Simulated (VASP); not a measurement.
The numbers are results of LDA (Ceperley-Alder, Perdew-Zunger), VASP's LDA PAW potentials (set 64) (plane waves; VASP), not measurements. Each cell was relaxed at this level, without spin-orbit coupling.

Task: Which of these comes out without a gap?
A. Si, Fd-3m (227)
B. ZrS2, P-3m1 (164)
C. AlCl3, C2/m (12)
D. CuZn, Pm-3m (221)

Result: D, CuZn, Pm-3m (221). The others have gaps of 4.92 eV (AlCl3, C2/m (12)), 0.44 eV (Si, Fd-3m (227)), 0.45 eV (ZrS2, P-3m1 (164)).
